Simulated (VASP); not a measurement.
Here is the system:

```
CELL_PARAMETERS angstrom
      1.98564    -3.43924     0.01489
      1.98564     3.43924     0.01489
      0.03871     0.00000     5.16129
ATOMIC_POSITIONS crystal
  Ni 0.00000 0.00000 0.50000
  Ni 0.00000 0.00000 0.00000
  Sb 0.33333 0.66667 0.25000
  Sb 0.66667 0.33333 0.75000
```

Computed with PBE GGA, VASP's PBE PAW potentials (set 64) (plane waves; VASP 6.6.1). Run with 480 eV cut-off, 8×8×6 Γ-centred mesh, first-order Methfessel-Paxton smearing of 0.10 eV, potentials Ni Sb.

Unless said otherwise, spin-orbit coupling is left out, though it shifts the bands of the heavy elements here.

What does the run give for the energy per atom (σ→0), band gap (on the k-mesh) with the smallest direct gap where there is one?

```json
{
 "band gap (on the k-mesh)": "none (metal, semimetal or under 0.01 eV)",
 "energy per atom (σ→0)": "-5.077 eV/atom"
}
```

Only differences to runs with the same potentials and settings are physical.

The compound is NiSb in the NiAs type structure. This cell was strained or had an atom moved on purpose. The run is not spin-polarised, so no magnetic state was tried.
